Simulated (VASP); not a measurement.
OSZICAR of a VASP run on ZrC:

OSZICAR:
```
       N       E                     dE             d eps       ncg     rms          rms(c)
DAV:   1    -0.188322697974E+03   -0.18832E+03   -0.93371E-06  3408   0.122E-02    0.535E-03
DAV:   2    -0.188322701488E+03   -0.35137E-05   -0.19441E-05  4280   0.233E-02    0.783E-03
DAV:   3    -0.188322696414E+03    0.50736E-05   -0.87016E-06  3880   0.169E-02    0.116E-03
DAV:   4    -0.188322696416E+03   -0.19409E-08   -0.90680E-07  2800   0.323E-03
   1 F= -.18832270E+03 E0= -.18832374E+03  d E =0.314054E-02
```

Problem. Which electronic solver shows in the log?

Solution. It is blocked Davidson (ALGO = Normal, or the opening steps of other solvers). The INCAR had ALGO = Normal.

Problem. Can the final energy be trusted as converged?

Solution. Self-consistency was reached. It stopped with EDIFF = 1E-6, NELM = 100 (PBE GGA, plane waves, VASP's PBE PAW potentials (set 64)). This is a single-point run at fixed atoms, not a relaxation: forces of up to 0.06 eV/Å remain, so the energy is converged for this geometry but isn't that of a fully relaxed slab.

The cell is a thin slab with vacuum, built from ZrC (rock salt): (110) face.
